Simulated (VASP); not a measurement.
Computed with PBE GGA, VASP's PBE PAW potentials (set 64) (plane waves; VASP 6.6.1).

Input for VASP

**POSCAR**
```
InAs
1
    0.0000000000     3.1251675788     3.1251675788
    3.1251675788     0.0000000000     3.1251675788
    3.1251675788     3.1251675788     0.0000000000
In As
1 1
Direct
  0.0000000000   0.0000000000   0.0000000000
  0.2500000000   0.2500000000   0.2500000000
```

### KPOINTS
```
Automatic mesh
0
Gamma
6 6 6
0 0 0
```

INCAR:
```
! general
SYSTEM  = InAs
PREC    = Accurate
ENCUT   = 520   ! plane-wave cut-off (eV)
LREAL   = .False.
LASPH   = .True.   ! aspherical one-centre terms

! electronic loop
EDIFF   = 1E-6   ! SCF stop (eV)
NELM    = 100   ! most electronic steps
ALGO    = Normal
LMAXMIX = 4   ! l cut-off of mixed one-centre charges

! smearing
ISMEAR  = 0
SIGMA   = 0.05

! functional
GGA     = PE   ! PBE

! output
LWAVE   = .True.
LCHARG  = .False.
```

POTCAR, in this order: In_d As (PBE.64 set). Program: vasp_std.

Output

File OUTCAR:
```
 ion  position               nearest neighbor table
   1  0.000  0.000  0.000-   2 2.71   2 2.71   2 2.71   2 2.71
   2  0.250  0.250  0.250-   1 2.71   1 2.71   1 2.71   1 2.71
  LATTYP: Found a face centered cubic cell.
 ALAT       =     6.2503351576
 Subroutine PRICEL returns:
 Original cell was already a primitive cell.
 Subroutine GETGRP returns: Found 24 space group operations
The static configuration has the point symmetry T_d .
The dynamic configuration has the point symmetry T_d .
 Subroutine INISYM returns: Found 24 space group operations
 Subroutine IBZKPT returns following result:
 Found     16 irreducible k-points:

 Following reciprocal coordinates:
            Coordinates               Weight
  0.000000  0.000000  0.000000      1.000000
  0.166667  0.000000  0.000000      8.000000
  0.333333  0.000000  0.000000      8.000000
  0.500000  0.000000  0.000000      4.000000
  0.166667  0.166667  0.000000      6.000000
  0.333333  0.166667  0.000000     24.000000
  0.500000  0.166667  0.000000     24.000000
 -0.333333  0.166667  0.000000     24.000000
 -0.166667  0.166667  0.000000     12.000000
  0.333333  0.333333  0.000000      6.000000
  0.500000  0.333333  0.000000     24.000000
 -0.333333  0.333333  0.000000     12.000000
  0.500000  0.500000  0.000000      3.000000
  0.500000  0.333333  0.166667     24.000000
 -0.333333  0.333333  0.166667     24.000000
 -0.333333  0.500000  0.166667     12.000000
   k-points           NKPTS =     16   k-points in BZ     NKDIM =     16   number of bands    NBANDS=     13
   number of dos      NEDOS =    301   number of ions     NIONS =      2
   total plane-waves  NPLWV =  46656
   dimension x,y,z NGX =    36 NGY =   36 NGZ =   36
   dimension x,y,z NGXF=    72 NGYF=   72 NGZF=   72
   ions per type =               1   1
   PREC   = accura    normal or accurate (medium, high low for compatibility)
   ISTART =      0    job   : 0-new  1-cont  2-samecut
...
```

### OSZICAR
```
       N       E                     dE             d eps       ncg     rms          rms(c)
DAV:   1     0.112678878607E+03    0.11268E+03   -0.83161E+03   421   0.144E+03
DAV:   2     0.142772361160E+01   -0.11125E+03   -0.10744E+03   436   0.328E+02
DAV:   3    -0.767957054131E+01   -0.91073E+01   -0.90531E+01   536   0.957E+01
DAV:   4    -0.793512190496E+01   -0.25555E+00   -0.25531E+00   470   0.176E+01
DAV:   5    -0.794614005755E+01   -0.11018E-01   -0.11018E-01   595   0.340E+00    0.387E+00
DAV:   6    -0.771071740546E+01    0.23542E+00   -0.44733E-01   627   0.114E+01    0.217E+00
DAV:   7    -0.769340440005E+01    0.17313E-01   -0.12209E-01   572   0.312E+00    0.671E-01
DAV:   8    -0.769480320268E+01   -0.13988E-02   -0.11617E-02   491   0.151E+00    0.164E-01
DAV:   9    -0.769555049496E+01   -0.74729E-03   -0.13452E-03   496   0.460E-01    0.105E-01
DAV:  10    -0.769565380435E+01   -0.10331E-03   -0.14556E-04   539   0.138E-01    0.664E-02
DAV:  11    -0.769570183144E+01   -0.48027E-04   -0.13946E-04   456   0.113E-01    0.408E-02
DAV:  12    -0.769570291813E+01   -0.10867E-05   -0.69899E-06   476   0.245E-02    0.151E-02
DAV:  13    -0.769570312011E+01   -0.20198E-06   -0.13319E-06   372   0.804E-03
   1 F= -.76957031E+01 E0= -.76955246E+01  d E =-.357089E-03
```

**OUTCAR**
```
------------------------ aborting loop because EDIFF is reached ----------------------------------------
  FORCE on cell =-STRESS in cart. coord.  units (eV):
  Direction    XX          YY          ZZ          XY          YZ          ZX
  --------------------------------------------------------------------------------------
  Total       -0.4946929     -0.4946929     -0.4946929      0.0000000     -0.0000000     -0.0000000
  in kB      -12.9836373    -12.9836373    -12.9836373      0.0000000     -0.0000000     -0.0000000
  external PRESSURE =     -12.9836373 kB  Pullay stress =       0.0000000 kB
  volume of cell :       61.04
      direct lattice vectors                 reciprocal lattice vectors
     0.000000000  3.125167579  3.125167579    -0.159991420  0.159991420  0.159991420
     3.125167579  0.000000000  3.125167579     0.159991420 -0.159991420  0.159991420
     3.125167579  3.125167579  0.000000000     0.159991420  0.159991420 -0.159991420
  FREE ENERGIE OF THE ION-ELECTRON SYSTEM (eV)
  ---------------------------------------------------
  free  energy   TOTEN  =        -7.6957031201 eV

  energy  without entropy=       -7.6953460314  energy(sigma->0) =       -7.69552458
```
(Selected blocks of OUTCAR.)

The compound is InAs in the zinc blende structure. The cell is held fixed and isn't at equilibrium at this level: the pressure of -13 kB shows that it is stretched and would shrink if relaxed.
